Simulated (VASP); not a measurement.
# F-AlN-H chair bilayer, AA in VASP

How does F-AlN-H chair bilayer, AA behave as a surface?

Method: PBE with D3(BJ); plane waves and PAW (H, N, Al, F), in VASP 6.6.1.

### 1. The starting structure

The cell holds 8 atoms: 2 H, 2 N, 2 Al and 2 F. Cell: a = 3.168 Å, b = 3.168 Å, c = 27.380 Å, α = 90.0°, β = 90.0°, γ = 120.0°. Vacuum lies along c.

As a file:

```
H N Al F
1.0
     3.16800    0.00000    0.00000
    -1.58400    2.74357    0.00000
     0.00000    0.00000   27.38000
H N Al F
2 2 2 2
Direct
  0.66667 0.33333 0.32871
  0.66667 0.33333 0.54565
  0.66667 0.33333 0.36596
  0.66667 0.33333 0.58291
  0.33333 0.66667 0.38934
  0.33333 0.66667 0.60628
  0.33333 0.66667 0.45435
  0.33333 0.66667 0.67129
```

### 2. Surface relaxation

The sheet's cell relaxes in its plane with the atoms, while the vacuum is kept.

The input, INCAR:

```
SYSTEM = AlHNF
PREC = Normal
ENCUT = 520
EDIFF = 1E-05
NELM = 120
ISMEAR = -1
SIGMA = 0.05
LREAL = .FALSE.
ALGO = Fast
GGA = PE
IVDW = 12
NBANDS = 24
LORBIT = 11
LWAVE = .FALSE.
LCHARG = .FALSE.
KPAR = 4
LASPH = .TRUE.
IBRION = 2
NSW = 40
ISIF = 3
EDIFFG = -0.02
POTIM = 0.4
IDIPOL = 3
LDIPOL = .TRUE.
DIPOL = 0.5 0.5 0.493
LATTICE_CONSTRAINTS = .TRUE. .TRUE. .FALSE.
```

The input, POSCAR:

```
AlHNF
1.0
    3.1680000000      0.0000000000      0.0000000000
   -1.5840000000      2.7435684792      0.0000000000
    0.0000000000      0.0000000000     27.3800000000
H N Al F
2 2 2 2
Direct
    0.6666666667      0.3333333333      0.3287070855
    0.6666666667      0.3333333333      0.5456537619
    0.6666666667      0.3333333333      0.3659605551
    0.6666666667      0.3333333333      0.5829072316
    0.3333333333      0.6666666667      0.3893352812
    0.3333333333      0.6666666667      0.6062819576
    0.3333333333      0.6666666667      0.4543462381
    0.3333333333      0.6666666667      0.6712929145
```

The input, KPOINTS:

```
Automatic mesh
0
Gamma
12 12 1
0 0 0
```

The projector-augmented-wave data sets are H, N, Al and F (PBE family, release 64).

Command:

```sh
$ mpirun -np 4 vasp_std
```

The program printed:

```text
[banner, memory and clock lines left out]
running    4 mpi-ranks, on    1 nodes
[...]
LDA part: xc-table for (Slater+PW92), standard interpolation
 POSCAR, INCAR and KPOINTS ok, starting setup
[...]
entering main loop
       N       E                     dE             d eps       ncg     rms          rms(c)
DAV:   1     0.266822727178E+03    0.26682E+03   -0.12974E+04   912   0.105E+03
DAV:   2    -0.168951054799E+02   -0.28372E+03   -0.26860E+03  1368   0.258E+02
DAV:   3    -0.534088250424E+02   -0.36514E+02   -0.36225E+02  1208   0.104E+02
DAV:   4    -0.541911003465E+02   -0.78228E+00   -0.78135E+00  1120   0.190E+01
[...]
RMM:  16    -0.468702432903E+02   -0.70632E-04   -0.35897E-04   888   0.800E-02    0.192E-02
RMM:  17    -0.468704688310E+02   -0.22554E-03   -0.13952E-04   868   0.532E-02    0.427E-02
RMM:  18    -0.468704735349E+02   -0.47039E-05   -0.45879E-05   676   0.263E-02
   1 F= -.47558579E+02 E0= -.47551027E+02  d E =-.475586E+02
[... from here on, the cycles between the ionic steps are left out ...]
   2 F= -.47740276E+02 E0= -.47735797E+02  d E =-.181697E+00
   4 F= -.47917339E+02 E0= -.47911839E+02  d E =-.259176E-01
   7 F= -.47935174E+02 E0= -.47928839E+02  d E =-.147294E-01
  10 F= -.47936828E+02 E0= -.47930449E+02  d E =-.167059E-02
  13 F= -.47938714E+02 E0= -.47932341E+02  d E =-.188621E-02
  16 F= -.47938866E+02 E0= -.47932451E+02  d E =-.152057E-03
  19 F= -.47939365E+02 E0= -.47932925E+02  d E =-.499122E-03
  22 F= -.47939697E+02 E0= -.47933226E+02  d E =-.150873E-03
  25 F= -.47941027E+02 E0= -.47934530E+02  d E =-.148060E-02
  28 F= -.47942285E+02 E0= -.47935837E+02  d E =-.273860E-02
  31 F= -.47946349E+02 E0= -.47940023E+02  d E =-.406434E-02
  34 F= -.47956741E+02 E0= -.47950524E+02  d E =-.197735E-02
  37 F= -.47969366E+02 E0= -.47962633E+02  d E =-.146027E-01
  39 F= -.47979720E+02 E0= -.47972916E+02  d E =-.103539E-01
  40 F= -.47985103E+02 E0= -.47978383E+02  d E =-.538315E-02
 trial-energy change:   -0.005383  1 .order   -0.005092   -0.006672   -0.003511
 step:   0.6858(harm=  0.9100)  dis= 0.04785  next Energy=   -47.986200 (dE=-0.648E-02)
```

Run time: 6.4 min. Hardware: 4 MPI ranks of AMD EPYC 7R43, shared host; peak memory 1.1 GiB.

The logs omit lines about the potential files and the build; timing stands in the text.

From OUTCAR (step 2):

```text
 Edisp (eV)   -0.76308

 dipolmoment           0.000000      0.000000      0.426016 electrons x Angstroem

 k-point     1 :       0.0000    0.0000    0.0000
  band No.  band energies     occupation
    ...
     13      -3.5380      1.99829
     14      -3.5380      1.99829
     15      -3.4482      1.98976
     16      -3.2062      1.21144
     17      -3.2062      1.21134
     18      -1.5588      0.00000
     19      -0.6248      0.00000
     20       0.3983      0.00000
     21       0.5567      0.00000
     22       2.3240      0.00000
    ...

 Edisp (eV)   -0.76536

  Total       0.64892     0.64892    -0.35912     0.00000     0.00000    -0.00000
  in kB       4.49747     4.49747    -2.48893     0.00000     0.00000    -0.00000
  external pressure =        2.17 kB  Pullay stress =        0.00 kB

 POSITION                                       TOTAL-FORCE (eV/Angst)
 -----------------------------------------------------------------------------------
      1.56119      0.90135      9.40493         0.000000     -0.000000      0.029253
      1.56119      0.90135     14.58204         0.000000      0.000000     -0.024913
      1.56119      0.90135     10.43577         0.000000     -0.000000      0.078983
      1.56119      0.90135     15.60771         0.000000     -0.000000      0.089392
     -0.00000      1.80271     11.07269        -0.000000     -0.000000     -0.050291
     -0.00000      1.80271     16.25435        -0.000000      0.000000      0.020174
     -0.00000      1.80271     12.73261         0.000000     -0.000000     -0.053459
     -0.00000      1.80271     17.90991        -0.000000     -0.000000     -0.089139
 -----------------------------------------------------------------------------------
    total drift:                               -0.000001     -0.000019      0.001301

  FREE ENERGIE OF THE ION-ELECTRON SYSTEM (eV)
  ---------------------------------------------------
  free  energy   TOTEN  =       -47.9851030571 eV

  energy  without entropy=      -47.9716623490  energy(sigma->0) =      -47.97838270

 vacuum level on the upper side and lower side of the slab         8.040        -1.171

[... 19 further parts left out ...]
[key lines of the parts left out:]
E-fermi :  -3.1848
```

Step by step (22 of 40):

| step | energy less that of the first step (eV) | largest force (eV/Å) | pressure (GPa) | volume (Å³) |
| --- | --- | --- | --- | --- |
| 1 | 0.0000 | 2.5917 | -2.73 | 237.98 |
| 3 | -0.3328 | 0.8071 | -1.49 | 236.03 |
| 5 | -0.3619 | 0.5900 | -0.55 | 233.96 |
| 7 | -0.3766 | 0.1783 | -0.14 | 232.04 |
| 8 | -0.3766 | 0.1808 | -0.10 | 231.98 |
| 10 | -0.3782 | 0.1074 | -0.03 | 232.26 |
| 12 | -0.3799 | 0.0585 | -0.06 | 233.18 |
| 14 | -0.3802 | 0.1324 | -0.12 | 233.73 |
| 16 | -0.3803 | 0.0515 | -0.11 | 233.66 |
| 18 | -0.3809 | 0.0901 | -0.21 | 233.88 |
| 20 | -0.3810 | 0.1485 | -0.25 | 234.02 |
| 21 | -0.3810 | 0.1382 | -0.28 | 234.02 |
| 23 | -0.3813 | 0.1394 | -0.30 | 234.07 |
| 25 | -0.3824 | 0.1228 | -0.36 | 234.26 |
| 27 | -0.3832 | 0.2685 | -0.65 | 235.02 |
| 29 | -0.3842 | 0.1992 | -0.52 | 234.70 |
| 31 | -0.3878 | 0.1872 | -0.46 | 234.30 |
| 33 | -0.3962 | 0.4941 | -0.26 | 232.70 |
| 34 | -0.3982 | 0.4488 | -0.28 | 232.55 |
| 36 | -0.4099 | 0.2727 | -0.23 | 231.27 |
| 38 | -0.4151 | 0.2562 | -0.08 | 230.78 |
| 40 | -0.4265 | 0.0894 | 0.22 | 231.17 |

| cell as run | before | after | change |
| --- | --- | --- | --- |
| a (Å) | 3.168 | 3.122 | -1.4 % |
| b (Å) | 3.168 | 3.122 | -1.4 % |

The atoms that moved most (Å, along periodic axes as changes of fractional coordinates times the final cell, across vacuum about the mean position):

| atom | dx | dy | dz | length |
| --- | --- | --- | --- | --- |
| F8 | 0.000 | 0.000 | -0.470 | 0.470 |
| N3 | 0.000 | 0.000 | 0.416 | 0.416 |
| Al5 | 0.000 | 0.000 | 0.413 | 0.413 |
| H1 | 0.000 | 0.000 | 0.405 | 0.405 |
| H2 | 0.000 | 0.000 | -0.358 | 0.358 |
| N4 | 0.000 | 0.000 | -0.352 | 0.352 |
| Al6 | 0.000 | 0.000 | -0.346 | 0.346 |
| F7 | 0.000 | 0.000 | 0.293 | 0.293 |

The relaxed structure:

```xyz
8
Lattice="3.1224 0.0000 0.0000 -1.5612 2.7041 0.0000 0.0000 0.0000 27.3800" Properties=species:S:1:pos:R:3
H     1.5612    0.9014    9.4049
H     1.5612    0.9014   14.5820
N     1.5612    0.9014   10.4358
N     1.5612    0.9014   15.6077
Al    0.0000    1.8027   11.0727
Al    0.0000    1.8027   16.2543
F     0.0000    1.8027   12.7326
F     0.0000    1.8027   17.9099
```

The run used up its steps with a largest force of 0.09 eV/Å at its last finished step, so it is continued.

### 3. Going on with the relaxation

The relaxation goes on from its last finished geometry.

INCAR: that of step 2 with these lines changed.

```diff
@@ -17,3 +17,3 @@
 LASPH = .TRUE.
-IBRION = 2
+IBRION = 1
 NSW = 40
@@ -21,3 +21,3 @@
 EDIFFG = -0.02
-POTIM = 0.4
+POTIM = 0.3
 IDIPOL = 3
```

The input, POSCAR:

```
AlHNF
1.0
    3.1223775146      0.0000000000      0.0000000000
   -1.5611887573      2.7040582479      0.0000000000
    0.0000000000      0.0000000000     27.3800000000
H N Al F
2 2 2 2
Direct
    0.6666666667      0.3333333333      0.3434962768
    0.6666666667      0.3333333333      0.5325801522
    0.6666666667      0.3333333333      0.3811456983
    0.6666666667      0.3333333333      0.5700403806
    0.3333333333      0.6666666667      0.4044078349
    0.3333333333      0.6666666667      0.5936577273
    0.3333333333      0.6666666667      0.4650332427
    0.3333333333      0.6666666667      0.6541237127
```

KPOINTS is that of step 2.

Command:

```sh
$ mpirun -np 4 vasp_std
```

The program printed:

```text
[... set-up lines as in an earlier step ...]
 entering main loop
       N       E                     dE             d eps       ncg     rms          rms(c)
DAV:   1     0.273021608430E+03    0.27302E+03   -0.13045E+04   920   0.105E+03
DAV:   2    -0.162559855171E+02   -0.28928E+03   -0.27186E+03  1368   0.262E+02
DAV:   3    -0.537399010173E+02   -0.37484E+02   -0.37215E+02  1200   0.105E+02
DAV:   4    -0.545305553658E+02   -0.79065E+00   -0.78960E+00  1144   0.193E+01
DAV:   5    -0.545442338118E+02   -0.13678E-01   -0.13676E-01  1136   0.228E+00    0.145E+01
RMM:   6    -0.476186832348E+02    0.69256E+01   -0.18174E+01   912   0.228E+01    0.523E+00
RMM:   7    -0.473996002055E+02    0.21908E+00   -0.22277E+00   912   0.926E+00    0.376E+00
RMM:   8    -0.478512070803E+02   -0.45161E+00   -0.11513E+00   932   0.392E+00    0.564E+00
RMM:   9    -0.472406290108E+02    0.61058E+00   -0.10861E-01   926   0.172E+00    0.791E-01
RMM:  10    -0.472201791055E+02    0.20450E-01   -0.55652E-02   921   0.123E+00    0.569E-01
RMM:  11    -0.472152061152E+02    0.49730E-02   -0.15491E-02   920   0.695E-01    0.214E-01
RMM:  12    -0.472151296025E+02    0.76513E-04   -0.66411E-03   925   0.418E-01    0.111E-01
RMM:  13    -0.472155181855E+02   -0.38858E-03   -0.99869E-04   928   0.199E-01    0.685E-02
RMM:  14    -0.472157011513E+02   -0.18297E-03   -0.33912E-04   931   0.102E-01    0.436E-02
RMM:  15    -0.472159317063E+02   -0.23056E-03   -0.15573E-04   861   0.647E-02    0.377E-02
RMM:  16    -0.472159276952E+02    0.40112E-05   -0.40745E-05   715   0.298E-02
   1 F= -.47981286E+02 E0= -.47974588E+02  d E =-.479813E+02
 BRION: g(F)=  0.896E-03 g(S)=  0.273E-02
 bond charge predicted
       N       E                     dE             d eps       ncg     rms          rms(c)
DAV:   1    -0.472291600085E+02   -0.13228E-01   -0.23881E-01  1048   0.364E+00    0.656E-01
RMM:   2    -0.472578702523E+02   -0.28710E-01   -0.38063E-02   913   0.104E+00    0.133E+00
RMM:   3    -0.472295072416E+02    0.28363E-01   -0.17644E-02   912   0.633E-01    0.477E-01
RMM:   4    -0.472231746484E+02    0.63326E-02   -0.25822E-03   912   0.289E-01    0.198E-01
RMM:   5    -0.472228128983E+02    0.36175E-03   -0.41061E-04   912   0.127E-01    0.137E-01
RMM:   6    -0.472223762184E+02    0.43668E-03   -0.74490E-04   901   0.120E-01    0.406E-02
RMM:   7    -0.472223739525E+02    0.22659E-05   -0.75426E-05   751   0.487E-02
   2 F= -.47984150E+02 E0= -.47977376E+02  d E =-.286359E-02
[...]
3 F= -.47984919E+02 E0= -.47978144E+02  d E =-.769314E-03
[...]
4 F= -.47985890E+02 E0= -.47979073E+02  d E =-.971027E-03
[...]
5 F= -.47986197E+02 E0= -.47979402E+02  d E =-.307008E-03
[...]
6 F= -.47986206E+02 E0= -.47979375E+02  d E =-.834328E-05
 BRION: g(F)=  0.286E-04 g(S)=  0.127E-05 retain N=  1 mean eig= 3.45
 eig:   3.455
 bond charge predicted
       N       E                     dE             d eps       ncg     rms          rms(c)
DAV:   1    -0.472286676409E+02   -0.13537E-03   -0.19385E-03  1120   0.315E-01    0.280E-02
RMM:   2    -0.472287039122E+02   -0.36271E-04   -0.11407E-04   850   0.603E-02    0.353E-02
RMM:   3    -0.472286536748E+02    0.50237E-04   -0.23991E-05   669   0.263E-02    0.149E-02
RMM:   4    -0.472286586673E+02   -0.49925E-05   -0.28540E-06   551   0.106E-02
   7 F= -.47986236E+02 E0= -.47979402E+02  d E =-.298127E-04
 BRION: g(F)=  0.102E-04 g(S)=  0.625E-06 retain N=  1 mean eig= 4.37
 eig:   4.372
 reached required accuracy - stopping structural energy minimisation
```

It took 61 s on 4 MPI ranks; peak memory 1.1 GiB; 4 min of CPU time.

From OUTCAR (step 3):

```text
  LATTYP: Found a hexagonal cell.
 ALAT       =     3.1223775146
 C/A-ratio  =     8.7689588693

The static configuration has the point symmetry C_3v.

 Found     19 irreducible k-points:

   ENCUT  =  520.0 eV  38.22 Ry    6.18 a.u.   5.81  5.81 50.91*2*pi/ulx,y,z

   NELECT =      32.0000    total number of electrons

 Edisp (eV)   -0.75767

 dipolmoment           0.000000      0.000000      0.430387 electrons x Angstroem

 E-fermi :  -3.2128

 k-point     1 :       0.0000    0.0000    0.0000
  band No.  band energies     occupation
    ...
     13      -3.5788      1.99868
     14      -3.5788      1.99868
     15      -3.4846      1.99133
     16      -3.2361      1.22851
     17      -3.2361      1.22835
     18      -1.6063      0.00000
     19      -0.6642      0.00000
     20       0.3924      0.00000
     21       0.5467      0.00000
     22       2.2977      0.00000
    ...

 k-point     2 :       0.0833   -0.0000    0.0000
  band No.  band energies     occupation
    ...
     13      -3.8356      1.99999
     14      -3.6437      1.99964
     15      -3.4022      1.95572
     16      -3.2902      1.64895
     17      -3.2489      1.34591
     18      -1.4015      0.00000
     19      -0.4697      0.00000
     20       0.5329      0.00000
     21       0.6910      0.00000
     22       2.4620      0.00000
    ...

 Edisp (eV)   -0.75758

  Total       0.00929     0.00929    -0.15104     0.00000     0.00000     0.00000
  in kB       0.06379     0.06379    -1.03647     0.00000     0.00000     0.00000
  external pressure =       -0.30 kB  Pullay stress =        0.00 kB

  energy-cutoff  :      520.00
  volume of cell :      233.47
      direct lattice vectors                 reciprocal lattice vectors
     3.137871844 -0.000000000  0.000000000     0.318687330  0.183994216  0.000000000
    -1.568935922  2.717476731  0.000000000     0.000000000  0.367988432  0.000000000
     0.000000000  0.000000000 27.380000000     0.000000000  0.000000000  0.036523009

 POSITION                                       TOTAL-FORCE (eV/Angst)
 -----------------------------------------------------------------------------------
      1.56894      0.90583      9.41094         0.000000      0.000000      0.009002
      1.56894      0.90583     14.58577         0.000000      0.000000      0.001641
      1.56894      0.90583     10.44185        -0.000000     -0.000000      0.006538
      1.56894      0.90583     15.61279         0.000000      0.000000      0.005726
     -0.00000      1.81165     11.06743        -0.000000      0.000000     -0.000072
     -0.00000      1.81165     16.25069         0.000000      0.000000     -0.006324
     -0.00000      1.81165     12.72625        -0.000000      0.000000     -0.005268
     -0.00000      1.81165     17.90429         0.000000      0.000000     -0.011244
 -----------------------------------------------------------------------------------
    total drift:                                0.000002     -0.000017     -0.000387

  FREE ENERGIE OF THE ION-ELECTRON SYSTEM (eV)
  ---------------------------------------------------
  free  energy   TOTEN  =       -47.9862355484 eV

  energy  without entropy=      -47.9725681630  energy(sigma->0) =      -47.97940186

 reached required accuracy - stopping structural energy minimisation

 vacuum level on the upper side and lower side of the slab         8.003        -1.119

 total charge
# of ion       s       p       d       tot
------------------------------------------
    1        0.624   0.082   0.000   0.706
    2        0.628   0.083   0.000   0.711
    3        1.225   2.676   0.000   3.901
    4        1.222   2.676   0.000   3.898
    5        0.365   0.438   0.000   0.803
    6        0.364   0.439   0.000   0.803
    7        1.743   4.385   0.000   6.127
    8        1.746   4.355   0.000   6.101
--------------------------------------------------
tot          7.916  15.134   0.000  23.049

[... 3 parts as in an earlier step ...]

[... 7 further parts left out ...]
```

CONTCAR:

```
AlHNF
   1.00000000000000
     3.1378718442794051   -0.0000000000000000    0.0000000000000000
    -1.5689359221397026    2.7174767310177383    0.0000000000000000
     0.0000000000000000    0.0000000000000000   27.3799999999999990
  H               N               Al              F
     2     2     2     2
Direct
     0.6666666667000030    0.3333333332999970    0.3437157299268368
     0.6666666667000030    0.3333333332999970    0.5327160484334318
     0.6666666667000030    0.3333333332999970    0.3813677534482726
     0.6666666667000030    0.3333333332999970    0.5702260715374848
     0.3333333332999970    0.6666666667000030    0.4042157600921331
     0.3333333332999970    0.6666666667000030    0.5935241601242659
     0.3333333332999970    0.6666666667000030    0.4648008102355492
     0.3333333332999970    0.6666666667000030    0.6539186917020268
```

The run keeps the 6 symmetry operations of its start, so it cannot find a distortion of lower symmetry.

Relaxation path:

| step | energy less that of the first step (eV) | largest force (eV/Å) | pressure (GPa) | volume (Å³) |
| --- | --- | --- | --- | --- |
| 1 | 0.0000 | 0.0930 | 0.19 | 231.17 |
| 2 | -0.0029 | 0.1041 | -0.02 | 232.20 |
| 3 | -0.0036 | 0.1113 | 0.03 | 232.54 |
| 4 | -0.0046 | 0.0441 | -0.01 | 233.11 |
| 5 | -0.0049 | 0.0435 | -0.01 | 233.50 |
| 6 | -0.0049 | 0.0203 | -0.03 | 233.44 |
| 7 | -0.0050 | 0.0112 | -0.03 | 233.47 |

| cell as run | before | after | change |
| --- | --- | --- | --- |
| a (Å) | 3.122 | 3.138 | +0.5 % |
| b (Å) | 3.122 | 3.138 | +0.5 % |

Final coordinates:

```cif
data_structure
_symmetry_space_group_name_H-M 'P 1'
_symmetry_Int_Tables_number 1
_cell_length_a 3.1379
_cell_length_b 3.1379
_cell_length_c 27.3800
_cell_angle_alpha 90.000
_cell_angle_beta 90.000
_cell_angle_gamma 120.000
_cell_volume 233.47
loop_
_atom_site_label
_atom_site_type_symbol
_atom_site_fract_x
_atom_site_fract_y
_atom_site_fract_z
_atom_site_occupancy
H1 H 0.66667 0.33333 0.34372 1
H2 H 0.66667 0.33333 0.53272 1
N3 N 0.66667 0.33333 0.38137 1
N4 N 0.66667 0.33333 0.57023 1
Al5 Al 0.33333 0.66667 0.40422 1
Al6 Al 0.33333 0.66667 0.59352 1
F7 F 0.33333 0.66667 0.46480 1
F8 F 0.33333 0.66667 0.65392 1
```

Numbers from this step:

* electronic cycles: 51
* electrons: 32
* free energy (TOTEN): -47.99 eV
* energy at zero smearing: -47.98 eV
* Fermi energy: -3.213 eV
* metallic: yes
* dipole moment: 0, 0, 0.4304 e·Å

The run ended after 7 ionic steps, 0.005 eV below its first step, once forces and stress met EDIFFG = -0.02.

VASP counts the dipole in electrons times Å, so a positive number points the physical dipole along −c.

(Continued in part 2 of 3.)

[Lines on the potential files, build, host, timing and source positions are cut from VASP's logs without a mark.]

[Logs are printed without paths, hosts, clocks, repeated set-up lines and the standing remarks that a program may print on its own settings, such as how far it seeks lower states.]

[Hosts, paths, dates, database ids (printed as entryN), source tags and the programs' standing remarks are cut or masked in the printed files.]

[Runs that stopped without an error message from VASP are left out.]

[In band tables of VASP the shares of atoms and orbitals are scaled to a sum of 1 inside the atoms' spheres.]
